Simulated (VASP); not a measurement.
Here is the system:

```
Pb
1.0
    3.55613     0.00000     0.00000
    0.00000     5.02913     0.00000
    0.00000     0.00000    25.90819
Pb
6
Direct
  0.00000   0.00000   0.32843
  0.50000   0.50000   0.39706
  0.00000   0.00000   0.46569
  0.50000   0.50000   0.53431
  0.00000   0.00000   0.60294
  0.50000   0.50000   0.67157
```

Level of theory: PBE GGA, VASP's PBE PAW potentials (set 64) (plane waves; VASP). Settings: PREC = Normal, EDIFF = 1E-5, 400 eV cut-off, 8×6×1 Γ-centred mesh, first-order Methfessel-Paxton smearing of 0.10 eV, potentials Pb_d.

The ions are relaxed. Which structure does the run end with?

```
Pb
1.0
    3.55613     0.00000     0.00000
    0.00000     5.02913     0.00000
    0.00000     0.00000    25.90819
Pb
6
Direct
  0.00000   0.00000   0.33810
  0.50000   0.50000   0.39293
  0.00000   0.00000   0.46969
  0.50000   0.50000   0.53031
  0.00000   0.00000   0.60707
  0.50000   0.50000   0.66190
```

How much energy does the relaxation gain?

The energy (σ→0) changes by -11.5 meV/atom, in 20 ionic steps.

The cell is a thin slab with vacuum, built from Pb (fcc): (110) face.
